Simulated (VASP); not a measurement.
These are PBE GGA, VASP's PBE PAW potentials (set 64) (plane waves; VASP) values and carry that method's errors.

The input files of a VASP run:

### POSCAR
```
Au slab of Si/Au
1
    7.6805940000     0.0000000000     0.0000000000
   -3.8402970000     6.6515890000     0.0000000000
    0.0000000000     0.0000000000    22.0667670000
Au
28
Direct
  0.0000000000   0.0000000000   0.3398780000
  0.2380950000   0.0476190000   0.4466260000
  0.1904760000   0.2380950000   0.5533740000
  0.0000000000   0.0000000000   0.6601220000
  0.1428570000   0.4285710000   0.3398780000
  0.3809520000   0.4761900000   0.4466260000
  0.3333330000   0.6666670000   0.5533740000
  0.1428570000   0.4285710000   0.6601220000
  0.2857140000   0.8571430000   0.3398780000
  0.5238100000   0.9047620000   0.4466260000
  0.4761900000   0.0952380000   0.5533740000
  0.2857140000   0.8571430000   0.6601220000
  0.4285710000   0.2857140000   0.3398780000
  0.6666670000   0.3333330000   0.4466260000
  0.6190480000   0.5238100000   0.5533740000
  0.4285710000   0.2857140000   0.6601220000
  0.5714290000   0.7142860000   0.3398780000
  0.8095240000   0.7619050000   0.4466260000
  0.7619050000   0.9523810000   0.5533740000
  0.5714290000   0.7142860000   0.6601220000
  0.7142860000   0.1428570000   0.3398780000
  0.9523810000   0.1904760000   0.4466260000
  0.9047620000   0.3809520000   0.5533740000
  0.7142860000   0.1428570000   0.6601220000
  0.8571430000   0.5714290000   0.3398780000
  0.0952380000   0.6190480000   0.4466260000
  0.0476190000   0.8095240000   0.5533740000
  0.8571430000   0.5714290000   0.6601220000
```

**KPOINTS**
```
Automatic mesh
0
Gamma
4 4 1
0 0 0
```

### INCAR
```
! general
SYSTEM   =  Au slab of Si/Au
PREC     =  Normal
ENCUT    =  350
LREAL    =  Auto
LASPH    =  .TRUE.
SYMPREC  =  1E-4

! electronic loop
EDIFF    =  1E-5
NELM     =  100
NELMIN   =  4
ALGO     =  Normal
LMAXMIX  =  6

! smearing
ISMEAR   =  1
SIGMA    =  0.1

! functional
GGA      =  PE

! ions
IBRION   =  2
NSW      =  70
ISIF     =  2
EDIFFG   =  -0.03

! output
LWAVE    =  .TRUE.
LCHARG   =  .FALSE.

! other
LDIPOL   =  .TRUE.
IDIPOL   =  3
DIPOL    =  0.5 0.5 0.5
```

POTCAR, in this order: Au (PBE.64 set). Program: vasp_std.

What VASP printed:

OSZICAR:
```
...
DAV:   2    -0.857246074951E+02   -0.29762E-01   -0.31086E-01  1536   0.152E+00    0.444E-01
DAV:   3    -0.857226623752E+02    0.19451E-02   -0.12757E-02  1504   0.331E-01    0.304E-01
DAV:   4    -0.857219089586E+02    0.75342E-03   -0.40145E-03  1512   0.180E-01    0.135E-01
DAV:   5    -0.857219403112E+02   -0.31353E-04   -0.69633E-04  1544   0.725E-02    0.533E-02
DAV:   6    -0.857218311501E+02    0.10916E-03   -0.27276E-04  1560   0.342E-02    0.199E-02
DAV:   7    -0.857218226139E+02    0.85362E-05   -0.53296E-05  1520   0.159E-02
   2 F= -.85721823E+02 E0= -.85714819E+02  d E =-.775350E-01
       N       E                     dE             d eps       ncg     rms          rms(c)
DAV:   1    -0.855544933161E+02    0.16734E+00   -0.26613E+02  1472   0.313E+01    0.161E+00
DAV:   2    -0.858191427590E+02   -0.26465E+00   -0.27412E+00  1568   0.448E+00    0.123E+00
DAV:   3    -0.858035754856E+02    0.15567E-01   -0.97477E-02  1512   0.834E-01    0.871E-01
DAV:   4    -0.857955225230E+02    0.80530E-02   -0.30677E-02  1544   0.512E-01    0.432E-01
DAV:   5    -0.857958064082E+02   -0.28389E-03   -0.93932E-03  1536   0.295E-01    0.172E-01
DAV:   6    -0.857948756007E+02    0.93081E-03   -0.20858E-03  1568   0.949E-02    0.747E-02
DAV:   7    -0.857947416030E+02    0.13400E-03   -0.82712E-04  1512   0.564E-02    0.138E-02
DAV:   8    -0.857947686681E+02   -0.27065E-04   -0.23118E-05   992   0.210E-02    0.632E-03
DAV:   9    -0.857947967159E+02   -0.28048E-04   -0.70309E-06   888   0.715E-03    0.343E-03
DAV:  10    -0.857948180221E+02   -0.21306E-04   -0.29534E-06   888   0.357E-03    0.146E-03
DAV:  11    -0.857948326899E+02   -0.14668E-04   -0.18987E-06   888   0.250E-03    0.126E-03
DAV:  12    -0.857948382775E+02   -0.55876E-05   -0.13341E-06   888   0.153E-03
   3 F= -.85794838E+02 E0= -.85787376E+02  d E =-.150551E+00
       N       E                     dE             d eps       ncg     rms          rms(c)
DAV:   1    -0.858234401891E+02   -0.28607E-01   -0.25933E+01  1472   0.983E+00    0.607E-01
DAV:   2    -0.858486770828E+02   -0.25237E-01   -0.25319E-01  1528   0.139E+00    0.360E-01
DAV:   3    -0.858471055293E+02    0.15716E-02   -0.91745E-03  1544   0.285E-01    0.298E-01
DAV:   4    -0.858464986108E+02    0.60692E-03   -0.29646E-03  1544   0.202E-01    0.841E-02
DAV:   5    -0.858464476838E+02    0.50927E-04   -0.29924E-04  1520   0.722E-02    0.304E-02
DAV:   6    -0.858464253551E+02    0.22329E-04   -0.58665E-05  1552   0.201E-02    0.198E-02
DAV:   7    -0.858464174487E+02    0.79064E-05   -0.19738E-05   912   0.143E-02
   4 F= -.85846417E+02 E0= -.85840585E+02  d E =-.515792E-01
       N       E                     dE             d eps       ncg     rms          rms(c)
DAV:   1    -0.857407037163E+02    0.10572E+00   -0.23439E+02  1472   0.296E+01    0.164E+00
DAV:   2    -0.859624951146E+02   -0.22179E+00   -0.22117E+00  1536   0.411E+00    0.110E+00
DAV:   3    -0.859493579899E+02    0.13137E-01   -0.72042E-02  1544   0.736E-01    0.854E-01
DAV:   4    -0.859438957206E+02    0.54623E-02   -0.31968E-02  1520   0.595E-01    0.267E-01
DAV:   5    -0.859433113222E+02    0.58440E-03   -0.26013E-03  1576   0.277E-01    0.959E-02
DAV:   6    -0.859432032766E+02    0.10805E-03   -0.52569E-04  1544   0.487E-02    0.593E-02
DAV:   7    -0.859431203732E+02    0.82903E-04   -0.30255E-04  1520   0.484E-02    0.168E-02
DAV:   8    -0.859431166940E+02    0.36792E-05   -0.21351E-05   952   0.230E-02
   5 F= -.85943117E+02 E0= -.85940396E+02  d E =-.148278E+00
       N       E                     dE             d eps       ncg     rms          rms(c)
DAV:   1    -0.851497749475E+02    0.79335E+00   -0.95067E+02  1472   0.602E+01    0.272E+00
DAV:   2    -0.860020028762E+02   -0.85223E+00   -0.85511E+00  1520   0.812E+00    0.223E+00
DAV:   3    -0.859631771276E+02    0.38826E-01   -0.23389E-01  1592   0.122E+00    0.169E+00
DAV:   4    -0.859298471084E+02    0.33330E-01   -0.13155E-01  1544   0.872E-01    0.379E-01
DAV:   5    -0.859301692467E+02   -0.32214E-03   -0.53003E-03  1648   0.309E-01    0.214E-01
DAV:   6    -0.859304013504E+02   -0.23210E-03   -0.59756E-04  1568   0.838E-02    0.163E-01
DAV:   7    -0.859298234669E+02    0.57788E-03   -0.28805E-03  1496   0.104E-01    0.162E-02
DAV:   8    -0.859298351213E+02   -0.11654E-04   -0.61717E-05  1496   0.228E-02    0.763E-03
DAV:   9    -0.859298542075E+02   -0.19086E-04   -0.34080E-06   880   0.627E-03    0.509E-03
DAV:  10    -0.859298722799E+02   -0.18072E-04   -0.36461E-06   904   0.357E-03    0.146E-03
DAV:  11    -0.859298921021E+02   -0.19822E-04   -0.29082E-06   896   0.286E-03    0.167E-03
DAV:  12    -0.859299025751E+02   -0.10473E-04   -0.16581E-06   912   0.185E-03    0.921E-04
DAV:  13    -0.859299059592E+02   -0.33840E-05   -0.35489E-07   880   0.847E-04
   6 F= -.85929906E+02 E0= -.85922024E+02  d E =-.135068E+00
       N       E                     dE             d eps       ncg     rms          rms(c)
DAV:   1    -0.857411815631E+02    0.18872E+00   -0.24441E+02  1472   0.302E+01    0.166E+00
DAV:   2    -0.859825200809E+02   -0.24134E+00   -0.24268E+00  1520   0.427E+00    0.957E-01
DAV:   3    -0.859692647602E+02    0.13255E-01   -0.79828E-02  1568   0.744E-01    0.726E-01
DAV:   4    -0.859640996378E+02    0.51651E-02   -0.24723E-02  1504   0.507E-01    0.203E-01
DAV:   5    -0.859637645338E+02    0.33510E-03   -0.18655E-03  1560   0.228E-01    0.882E-02
DAV:   6    -0.859637275999E+02    0.36934E-04   -0.31388E-04  1552   0.386E-02    0.476E-02
DAV:   7    -0.859636948511E+02    0.32749E-04   -0.14468E-04  1600   0.344E-02    0.129E-02
DAV:   8    -0.859636951804E+02   -0.32934E-06   -0.11422E-05   848   0.166E-02
   7 F= -.85963695E+02 E0= -.85956831E+02  d E =-.168857E+00
       N       E                     dE             d eps       ncg     rms          rms(c)
DAV:   1    -0.859610988234E+02    0.25960E-02   -0.35864E+00  1480   0.365E+00    0.196E-01
DAV:   2    -0.859646209679E+02   -0.35221E-02   -0.35381E-02  1536   0.517E-01    0.124E-01
DAV:   3    -0.859644137136E+02    0.20725E-03   -0.11473E-03  1536   0.911E-02    0.952E-02
DAV:   4    -0.859643568379E+02    0.56876E-04   -0.42613E-04  1512   0.650E-02    0.265E-02
DAV:   5    -0.859643542707E+02    0.25672E-05   -0.29086E-05  1136   0.283E-02
   8 F= -.85964354E+02 E0= -.85957958E+02  d E =-.169516E+00
       N       E                     dE             d eps       ncg     rms          rms(c)
DAV:   1    -0.859682865305E+02   -0.39297E-02   -0.99960E+00  1472   0.612E+00    0.301E-01
DAV:   2    -0.859786692454E+02   -0.10383E-01   -0.10755E-01  1528   0.892E-01    0.212E-01
DAV:   3    -0.859780905277E+02    0.57872E-03   -0.40980E-03  1528   0.157E-01    0.144E-01
DAV:   4    -0.859778744957E+02    0.21603E-03   -0.11623E-03  1504   0.839E-02    0.639E-02
DAV:   5    -0.859779031245E+02   -0.28629E-04   -0.19631E-04  1560   0.439E-02    0.285E-02
DAV:   6    -0.859778767540E+02    0.26371E-04   -0.61569E-05  1448   0.181E-02    0.117E-02
DAV:   7    -0.859778744630E+02    0.22910E-05   -0.24197E-05   952   0.955E-03
   9 F= -.85977874E+02 E0= -.85973351E+02  d E =-.135202E-01
       N       E                     dE             d eps       ncg     rms          rms(c)
DAV:   1    -0.859761749734E+02    0.17018E-02   -0.59205E+00  1488   0.471E+00    0.234E-01
DAV:   2    -0.859823098480E+02   -0.61349E-02   -0.63373E-02  1512   0.686E-01    0.166E-01
DAV:   3    -0.859819620849E+02    0.34776E-03   -0.24323E-03  1536   0.120E-01    0.113E-01
DAV:   4    -0.859818375397E+02    0.12455E-03   -0.73434E-04  1512   0.660E-02    0.483E-02
DAV:   5    -0.859818546329E+02   -0.17093E-04   -0.10470E-04  1544   0.329E-02    0.219E-02
DAV:   6    -0.859818382083E+02    0.16425E-04   -0.35980E-05  1264   0.137E-02    0.888E-03
DAV:   7    -0.859818364946E+02    0.17136E-05   -0.16307E-05   848   0.799E-03
  10 F= -.85981836E+02 E0= -.85978898E+02  d E =-.174822E-01
```

File OUTCAR:
```
------------------------ aborting loop because EDIFF is reached ----------------------------------------
  FORCE on cell =-STRESS in cart. coord.  units (eV):
  Direction    XX          YY          ZZ          XY          YZ          ZX
  --------------------------------------------------------------------------------------
  Total      -15.0165314    -15.0165290     -2.6104909     -0.0000004      0.0000000      0.0000000
  in kB      -21.3413204    -21.3413171     -3.7099994     -0.0000005      0.0000000      0.0000000
  external PRESSURE =     -15.4642123 kB  Pullay stress =       0.0000000 kB
  volume of cell :     1127.35
      direct lattice vectors                 reciprocal lattice vectors
     7.680594000  0.000000000  0.000000000     0.130198263  0.075170008  0.000000000
    -3.840297000  6.651589000  0.000000000     0.000000000  0.150340016  0.000000000
     0.000000000  0.000000000 22.066767000     0.000000000  0.000000000  0.045317014
 POSITION                                       TOTAL-FORCE (eV/Angst)
 -----------------------------------------------------------------------------------
     -0.00000      0.00000      7.34693         0.000000      0.000000      0.006653
      1.64584      0.31674      9.81883        -0.000000      0.000000     -0.005828
      0.54861      1.58371     12.24794         0.000000     -0.000000      0.005828
     -0.00000      0.00000     14.71984         0.000000     -0.000000     -0.006653
     -0.54861      2.85068      7.34693        -0.000000     -0.000000      0.006653
      1.09723      3.16742      9.81883        -0.000000     -0.000000     -0.005828
     -0.00000      4.43439     12.24794         0.000000     -0.000000      0.005828
     -0.54861      2.85068     14.71984         0.000000     -0.000000     -0.006653
     -1.09723      5.70136      7.34693        -0.000000      0.000000      0.006653
      0.54862      6.01810      9.81883        -0.000000     -0.000000     -0.005828
      3.29168      0.63348     12.24794         0.000000      0.000000      0.005828
     -1.09723      5.70136     14.71984         0.000000     -0.000000     -0.006653
      2.19445      1.90045      7.34693         0.000000      0.000000      0.006653
      3.84030      2.21719      9.81883        -0.000000      0.000000     -0.005828
      2.74307      3.48417     12.24794         0.000000     -0.000000      0.005828
      2.19445      1.90045     14.71984         0.000000     -0.000000     -0.006653
      1.64584      4.75114      7.34693        -0.000000      0.000000      0.006653
      3.29168      5.06788      9.81883        -0.000000      0.000000     -0.005828
      2.19446      6.33485     12.24794         0.000000     -0.000000      0.005828
      1.64584      4.75114     14.71984         0.000000     -0.000000     -0.006653
      4.93753      0.95023      7.34693        -0.000000      0.000000      0.006653
      6.58337      1.26697      9.81883        -0.000000     -0.000000     -0.005828
      5.48614      2.53394     12.24794         0.000000      0.000000      0.005828
      4.93753      0.95023     14.71984        -0.000000     -0.000000     -0.006653
      4.38891      3.80091      7.34693        -0.000000      0.000000      0.006653
     -1.64584      4.11765      9.81883        -0.000000     -0.000000     -0.005828
     -2.74307      5.38462     12.24794         0.000000      0.000000      0.005828
      4.38891      3.80091     14.71984         0.000000     -0.000000     -0.006653
 -----------------------------------------------------------------------------------
    total drift:                                0.000000      0.000000      0.000000
  FREE ENERGIE OF THE ION-ELECTRON SYSTEM (eV)
  ---------------------------------------------------
  free  energy   TOTEN  =       -85.9818364946 eV

  energy  without entropy=      -85.9730217211  energy(sigma->0) =      -85.97889824

 reached required accuracy - stopping structural energy minimisation
```
(Selected blocks of OUTCAR.)

File CONTCAR:
```
Au slab of Si/Au
   1.00000000000000
     7.6805940000000001    0.0000000000000000    0.0000000000000000
    -3.8402970000000001    6.6515890000000004    0.0000000000000000
     0.0000000000000000    0.0000000000000000   22.0667669999999987
  Au
    28
Direct
     0.0000000000000000    0.0000000000000000    0.3329409549753429
     0.2380950000000013    0.0476189999999974    0.4449600142594971
     0.1904759999999968    0.2380950000000013    0.5550399857405030
     0.0000000000000000    0.0000000000000000    0.6670590450246568
     0.1428569999999993    0.4285709999999980    0.3329409549753429
     0.3809520000000006    0.4761900000000026    0.4449600142594971
     0.3333330000000032    0.6666669999999968    0.5550399857405030
     0.1428569999999993    0.4285709999999980    0.6670590450246568
     0.2857139999999987    0.8571430000000007    0.3329409549753429
     0.5238099999999974    0.9047619999999981    0.4449600142594971
     0.4761900000000026    0.0952380000000019    0.5550399857405030
     0.2857139999999987    0.8571430000000007    0.6670590450246568
     0.4285709999999980    0.2857139999999987    0.3329409549753429
     0.6666669999999968    0.3333330000000032    0.4449600142594971
     0.6190479999999994    0.5238099999999974    0.5550399857405030
     0.4285709999999980    0.2857139999999987    0.6670590450246568
     0.5714290000000020    0.7142860000000013    0.3329409549753429
     0.8095240000000032    0.7619049999999987    0.4449600142594971
     0.7619049999999987    0.9523810000000026    0.5550399857405030
     0.5714290000000020    0.7142860000000013    0.6670590450246568
     0.7142860000000013    0.1428569999999993    0.3329409549753429
     0.9523810000000026    0.1904759999999968    0.4449600142594971
     0.9047619999999981    0.3809520000000006    0.5550399857405030
     0.7142860000000013    0.1428569999999993    0.6670590450246568
     0.8571430000000007    0.5714290000000020    0.3329409549753429
     0.0952380000000019    0.6190479999999994    0.4449600142594971
     0.0476189999999974    0.8095240000000032    0.5550399857405030
     0.8571430000000007    0.5714290000000020    0.6670590450246568
```

File OUTCAR:
```
 val. band max:        0.8497856979   @ k =   0.2500   0.2500   0.0000

 cond. band min:       0.9330021605   @ k =   0.5000   0.0000   0.0000


 Fermi energy:         0.8739179274

 k-point     1 :       0.0000    0.0000    0.0000
  band No.  band energies     occupation
      1      -8.0179      2.00000
      2      -6.9053      2.00000
      3      -5.9879      2.00000
      4      -5.9191      2.00000
      5      -5.3195      2.00000
      6      -5.3195      2.00000
      7      -5.3195      2.00000
      8      -5.3194      2.00000
      9      -5.3194      2.00000
     10      -5.3194      2.00000
     11      -5.0128      2.00000
     12      -5.0128      2.00000
     13      -5.0128      2.00000
     14      -5.0128      2.00000
     15      -5.0127      2.00000
     16      -5.0127      2.00000
     17      -4.7710      2.00000
     18      -4.7710      2.00000
     19      -4.7709      2.00000
     20      -4.7709      2.00000
     21      -4.7709      2.00000
     22      -4.7709      2.00000
     23      -4.5894      2.00000
     24      -4.5894      2.00000
     25      -4.5894      2.00000
     26      -4.5894      2.00000
     27      -4.5894      2.00000
     28      -4.5893      2.00000
     29      -4.3114      2.00000
     30      -4.3114      2.00000
     31      -4.3114      2.00000
     32      -4.3114      2.00000
     33      -4.3113      2.00000
     34      -4.3113      2.00000
     35      -4.0416      2.00000
     36      -4.0416      2.00000
     37      -4.0416      2.00000
     38      -4.0416      2.00000
     39      -4.0416      2.00000
     40      -4.0415      2.00000
     41      -3.7003      2.00000
     42      -3.7002      2.00000
     43      -3.7002      2.00000
     44      -3.7002      2.00000
     45      -3.7002      2.00000
     46      -3.7002      2.00000
     47      -3.6827      2.00000
     48      -3.4721      2.00000
     49      -3.4721      2.00000
     50      -3.4720      2.00000
     51      -3.4720      2.00000
...
```

Unless said otherwise, spin-orbit coupling is left out, though it shifts the bands of the heavy elements here.

The cell is a four-layer Au(111) slab with vacuum, built for a Si/Au contact. Its in-plane lattice is held at that of silicon's (111) surface, so the slab is strained and its energy, stress and layer spacings aren't those of a free Au surface. The slab is a metal: the space between the printed band edges comes from the coarse 4 × 4 × 1 mesh and is no band gap.
